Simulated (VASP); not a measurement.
# 2H-MoTe2 monolayer: strain energy against biaxial strain, fitted and tested on a withheld row

System: 2H-MoTe2 monolayer, 1 Mo and 2 Te in the cell. From the study “2H-MoTe2 monolayer under biaxial strain”.

Method: monolayer under biaxial strain, PBE + D3(BJ); plane waves and PAW (VASP 6.6.1). Gaps are read on mesh and path and are too small at this level. The small cell can't ripple under compression.

Gaps on mesh and path; the strain energy is without spin-orbit coupling.

Results; the value marked ? is withheld:

```tsv
biaxial strain (%)	strain energy (J/m²)
-4	0.1981
-3	0.1100
-2	0.0489
-1	?
0	0.0000
1	0.0093
2	0.0393
3	0.0889
4	0.1569
```

**Question.** What strain energy should the row at biaxial strain = -1 % hold? Fit a suitable law to the other rows.

**Law.** The elastic energy of a sheet is quadratic in the strain, with a cubic term for the softening under tension; a small linear term takes up residual stress. In symbols, E = c1 ε + c2 ε² + c3 ε³, with strain energy in J/m².

**Fit.** Least squares on 7 rows gives c1 = -0.146807, c2 = 110.805 and c3 = -229.794.

```tsv
biaxial strain (%)	ε	computed	fit	computed − fit
-4	-0.04	0.1981	0.19787	0.00023
-3	-0.03	0.1100	0.11033	-0.00033
-2	-0.02	0.0489	0.04910	-0.00020
1	0.01	0.0093	0.00938	-0.00008
2	0.02	0.0393	0.03955	-0.00025
3	0.03	0.0889	0.08912	-0.00022
4	0.04	0.1569	0.15671	0.00019
```

The quadratic coefficient is 111 N/m.

**Prediction.** At biaxial strain = -1 %, ε = -0.01, so the law predicts 0.01278 J/m². The computed value is 0.0127 J/m², 0.00008 below the prediction. The row lies between fitted rows, so this is an interpolation. The miss is smaller than the rms residual of the fit, 0.00023.

Wall times in the study that this comes from, which may hold more runs than are used here (VASP, Te2Mo, 3 atoms, k-mesh 12×12×1, cutoff 350 eV), all on 4 MPI ranks of Intel Xeon 6975P-C (Granite Rapids), shared host:

| run | level | runs | wall time |
| --- | --- | --- | --- |
| cell relaxation | PBE+D3(BJ) | 2 | 6.2 to 17 s each |
| SCF and bands | PBE+D3(BJ) | 1 | 9.8 s |
| relaxation of atoms | PBE+D3(BJ) | 9 | 5.4 to 14 s each |
| SCF and bands | PBE+D3(BJ), spin-orbit | 9 | 46 to 69 s each |

[Lines on the potential files, build, host, timing and source positions are cut from VASP's logs without a mark.]

[Logs are printed without paths, hosts, clocks, repeated set-up lines and the standing remarks that a program may print on its own settings, such as how far it seeks lower states.]

[Hosts, paths, dates, database ids (printed as entryN), source tags and the programs' standing remarks are cut or masked in the printed files.]

[Runs that stopped without an error message from VASP are left out.]

[In band tables of VASP the shares of atoms and orbitals are scaled to a sum of 1 inside the atoms' spheres.]
